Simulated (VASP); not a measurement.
**ThB6: single point with r2SCAN**

The system is ThB6.

```xyz
7
Lattice="4.2038 -0.0809 -0.0422 -0.0809 4.1969 0.0232 -0.0422 0.0232 4.1643" Properties=species:S:1:pos:R:3 pbc="T T T"
B     0.7777    2.0961    2.0652
B     2.0952    0.8080    2.0884
B     3.2742    2.0411    2.0436
B     1.9809    3.3127    2.0525
B     2.0954    2.0359    0.8375
B     2.0392    2.0416    3.3327
Th    0.0274    0.0185    0.0090
```

The cell was built by a generator and needn't be a form met in nature.

```json
{
  "Program": "VASP 6.6.1",
  "Task": "single point",
  "Functional": "r2SCAN",
  "Potentials or basis": "VASP PAW PBE potentials, release 64 (B, Th)",
  "Cutoff": "520 eV",
  "k mesh": "4 × 4 × 4",
  "Occupations": "fermi-dirac, width 0.1 eV",
  "Spin": "no spin polarisation"
}
```

* Pressure: -9.0 GPa
* Largest force: 1.971 eV/Å
* Band gap on the k mesh: none (metal or under the smearing width)

Forces in eV/Å, atoms in the order of the input:
```
B   -0.765 -0.485  0.150
B   -0.860 -1.150 -0.119
B    1.818  0.438  0.625
B    0.776  0.872  0.386
B   -0.874  0.248 -1.186
B    0.023  0.247  0.231
Th  -0.118 -0.169 -0.087
```

Stress tensor (GPa, compression positive):
```
-10.23   5.99   3.03
  5.99  -9.84  -0.03
  3.03  -0.03  -6.97
```

Levels at points of the mesh, in eV from the Fermi level:
```
           k point  band 11  band 12  band 13  band 14  band 15  band 16  band 17  band 18  band 19  band 20
(0.00, 0.00, 0.00)    -8.02    -2.85    -2.71    -2.54    -1.00    -0.72    -0.57     0.81     0.98     1.57
(0.50, 0.00, 0.00)    -4.37    -4.35    -3.90    -3.35    -2.34     0.77     0.86     1.03     1.70     1.74
(0.00, 0.50, 0.00)    -4.50    -4.26    -3.94    -3.34    -2.38     0.64     0.79     1.33     1.71     1.74
(0.50, 0.50, 0.00)    -5.48    -5.13    -3.84    -3.45     0.09     0.29     1.78     1.83     1.87     1.89
(0.00, 0.00, 0.50)    -4.65    -4.20    -3.89    -3.32    -2.47     0.29     0.82     1.57     1.71     1.75
(0.50, 0.00, 0.50)    -5.45    -5.30    -3.71    -3.52     0.16     0.25     1.76     1.81     1.88     1.90
(0.00, 0.50, 0.50)    -5.46    -5.33    -3.71    -3.56     0.18     0.28     1.75     1.82     1.88     1.89
(0.50, 0.50, 0.50)    -5.26    -3.37    -3.15    -2.73     0.78     1.30     1.34     1.37     1.45     1.47
```

It took 2.5 min on 1 thread of Intel(R) Xeon(R) Platinum 8488C (Sapphire Rapids), with other jobs on the host, peak memory 0.22 GiB.

Caveat: the k mesh is coarse (spacing up to 0.38 Å⁻¹), so the values aren't converged; the PAW data sets were made with another functional, which shifts forces and pressure a little; spin-orbit coupling is left out, which moves the levels of the heavy elements.
